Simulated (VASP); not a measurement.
A 63-atom supercell of C (diamond) holds B on the C site with a neighbouring C vacancy in charge state +1. Its energy is computed for two spin states, each at its own fixed geometry from PBE: without spin polarisation (0 μB), and with the total moment held at 2 μB. Method: HSE06 screened hybrid, VASP's PBE PAW potentials (set 64) (plane waves; VASP). Run with PREC = Normal, LREAL = Auto, ISYM = 0, NELECT = 250.0, EDIFF = 1E-5, 400 eV cut-off, 1×1×1 Γ-centred mesh, Gaussian smearing of 0.050 eV, potentials C B.

The cell is charged, with a uniform compensating background. The supercell is sampled at Γ alone, which is coarse: total energies, pressure and levels can be off, energies of defects by several tenths of an eV.

**Question.** Which spin state lies lower, and by how much?

**Answer.** The state with 0 μB lies lower, by 1.78 eV.

The cell is a supercell with a defect, built from C (diamond). The cell's shape comes from a PBE relaxation.
